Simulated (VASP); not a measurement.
These are PBE GGA, VASP's PBE PAW potentials (set 64) (plane waves; VASP) values and carry that method's errors.

VASP input:

**INCAR**
```
# general
SYSTEM  = Yb
PREC    = Accurate
ENCUT   = 300
LREAL   = .False.
LASPH   = .True.

# electronic loop
EDIFF   = 1E-6
NELM    = 100
ALGO    = Normal
LMAXMIX = 6

# smearing
ISMEAR  = -1
SIGMA   = 0.1

# functional
GGA     = PE

# ions
ISIF    = 2

# output
LWAVE   = .False.
LCHARG  = .False.
```

KPOINTS:
```
kpoints
0
gamma
  6 6 6
0 0 0
```

### POSCAR
```
Yb
5.5037420
  0.0000000000   0.5000000000   0.5000000000
  0.5000000000   0.0000000000   0.5000000000
  0.5000000000   0.5000000000   0.0000000000
Yb
1
Cart
  0.0000000000   0.0000000000   0.0000000000
```

POTCAR, in this order: Yb_2 (PBE.64 set). Program: vasp_std.

Output of the run:

File OSZICAR:
```
       N       E                     dE             d eps       ncg     rms          rms(c)
DAV:   1     0.114176943288E+01    0.11418E+01   -0.33272E+03   280   0.570E+02
DAV:   2    -0.141957284890E+01   -0.25613E+01   -0.25535E+01   304   0.367E+01
DAV:   3    -0.144133650219E+01   -0.21764E-01   -0.21728E-01   344   0.366E+00
DAV:   4    -0.144140202498E+01   -0.65523E-04   -0.65513E-04   352   0.167E-01
DAV:   5    -0.144140220108E+01   -0.17610E-06   -0.17630E-06   328   0.588E-03    0.760E+00
DAV:   6    -0.145008903640E+01   -0.86868E-02   -0.11930E-03   344   0.316E-01    0.456E+00
DAV:   7    -0.145519983887E+01   -0.51108E-02   -0.25890E-03   304   0.490E-01    0.507E-02
DAV:   8    -0.145522180461E+01   -0.21966E-04   -0.58569E-05   312   0.723E-02    0.135E-02
DAV:   9    -0.145522611562E+01   -0.43110E-05   -0.69655E-06   320   0.256E-02    0.327E-03
DAV:  10    -0.145522509784E+01    0.10178E-05   -0.22033E-06   272   0.118E-02    0.237E-03
DAV:  11    -0.145522513137E+01   -0.33538E-07   -0.64172E-08   136   0.231E-03
   1 F= -.14552251E+01 E0= -.14341893E+01  d E =-.420717E-01
```

**OUTCAR**
```
------------------------ aborting loop because EDIFF is reached ----------------------------------------
  FORCE on cell =-STRESS in cart. coord.  units (eV):
  Direction    XX          YY          ZZ          XY          YZ          ZX
  --------------------------------------------------------------------------------------
  Total       -0.1078476     -0.1078476     -0.1078476      0.0000000     -0.0000000     -0.0000000
  in kB       -4.1457856     -4.1457856     -4.1457856      0.0000000     -0.0000000     -0.0000000
  external PRESSURE =      -4.1457856 kB  Pullay stress =       0.0000000 kB
  volume of cell :       41.68
      direct lattice vectors                 reciprocal lattice vectors
     0.000000000  2.751871000  2.751871000    -0.181694563  0.181694563  0.181694563
     2.751871000  0.000000000  2.751871000     0.181694563 -0.181694563  0.181694563
     2.751871000  2.751871000  0.000000000     0.181694563  0.181694563 -0.181694563
 POSITION                                       TOTAL-FORCE (eV/Angst)
 -----------------------------------------------------------------------------------
      0.00000      0.00000      0.00000         0.000000      0.000000      0.000000
 -----------------------------------------------------------------------------------
    total drift:                               -0.000000      0.000000      0.000000
  FREE ENERGIE OF THE ION-ELECTRON SYSTEM (eV)
  ---------------------------------------------------
  free  energy   TOTEN  =        -1.4552251314 eV

  energy  without entropy=       -1.4131534807  energy(sigma->0) =       -1.43418931
```
(Selected blocks of OUTCAR.)

The 4f electrons are frozen in the core of this divalent potential, so the 4f levels are missing from the bands. The filled 4f shell of divalent Yb carries no moment, and the run is not spin-polarized.

The structure comes from a computed database's Yb entry; how it stands against other phases isn't given here. The cell was not relaxed at this level. The run is one of a series of settings (KPOINTS 6×6×6 Γ-centred mesh against the base run), some of them coarse on purpose.
